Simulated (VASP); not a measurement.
Data:

```
Os
1.0
    1.35985    -2.35534     0.00000
    1.35985     2.35534     0.00000
    0.00000     0.00000     4.28714
Os
2
Cartesian
  1.35985   0.78511   1.07179
  1.35985  -0.78511   3.21536
```

Calculation: LDA (Ceperley-Alder, Perdew-Zunger), VASP's LDA PAW potentials (set 64) (plane waves; VASP). Settings: 480 eV cut-off, 18×18×10 Γ-centred mesh, first-order Methfessel-Paxton smearing of 0.10 eV, potentials Os.

Unless said otherwise, spin-orbit coupling is left out, though it shifts the bands of the heavy elements here.

Each row applies one change to this cell, which was relaxed at other settings and keeps the small stress of the first row; at a fixed cut-off the stress holds a Pulay part, so it need not integrate to ΔE exactly. Stress is in GPa, positive when the cell is compressed.

| change | ΔE (meV/atom) | σxx | σyy | σzz | largest shear component, with its sign (GPa) | largest force (eV/Å) |
|---|---|---|---|---|---|---|
| none | 0.0 | -0.68 | -0.68 | 1.35 | 0.00 | 0.000 |
| biaxial strain of +0.5 % in the xy plane | 2.7 | -5.79 | -5.79 | -1.34 | 0.00 | 0.000 |
| biaxial strain of -0.5 % in the xy plane | 1.9 | 4.79 | 4.79 | 4.09 | 0.00 | 0.000 |
| biaxial strain of +1.0 % in the xy plane | 9.7 | -10.54 | -10.54 | -4.01 | 0.00 | 0.000 |
| biaxial strain of -1.0 % in the xy plane | [?] | [?] | [?] | [?] | [?] | [?] |
| biaxial strain of +1.5 % in the xy plane | 20.7 | -14.95 | -14.95 | -6.67 | 0.00 | 0.000 |
| biaxial strain of -1.5 % in the xy plane | 20.3 | 16.83 | 16.83 | 9.95 | 0.00 | 0.000 |
| biaxial strain of +2.0 % in the xy plane | [?] | [?] | [?] | [?] | [?] | [?] |
| biaxial strain of -2.0 % in the xy plane | 37.4 | 23.41 | 23.41 | 13.08 | 0.00 | 0.000 |
| biaxial strain of +2.5 % in the xy plane | 53.6 | -22.92 | -22.92 | -11.70 | 0.00 | 0.000 |
| biaxial strain of -2.5 % in the xy plane | 60.0 | 30.44 | 30.44 | 16.28 | 0.00 | 0.000 |
| biaxial strain of +3.0 % in the xy plane | 75.2 | -26.58 | -26.58 | -13.95 | 0.00 | 0.000 |
| biaxial strain of -3.0 % in the xy plane | 88.5 | 37.97 | 37.97 | 19.46 | 0.00 | 0.000 |

Question: What belongs in the gaps?

Answer: 
- biaxial strain of +2.0 % in the xy plane, ΔE (meV/atom): 35.4
- biaxial strain of +2.0 % in the xy plane, σxx: -19.06
- biaxial strain of +2.0 % in the xy plane, σyy: -19.06
- biaxial strain of +2.0 % in the xy plane, σzz: -9.25
- biaxial strain of +2.0 % in the xy plane, largest shear component, with its sign (GPa): 0.00
- biaxial strain of +2.0 % in the xy plane, largest force (eV/Å): 0.000
- biaxial strain of -1.0 % in the xy plane, ΔE (meV/atom): 8.5
- biaxial strain of -1.0 % in the xy plane, σxx: 10.63
- biaxial strain of -1.0 % in the xy plane, σyy: 10.63
- biaxial strain of -1.0 % in the xy plane, σzz: 6.95
- biaxial strain of -1.0 % in the xy plane, largest shear component, with its sign (GPa): 0.00
- biaxial strain of -1.0 % in the xy plane, largest force (eV/Å): 0.000

Failed runs are left out, and for metals the shear rows, which the mesh's noise covers.

The compound is Os in the hcp structure.
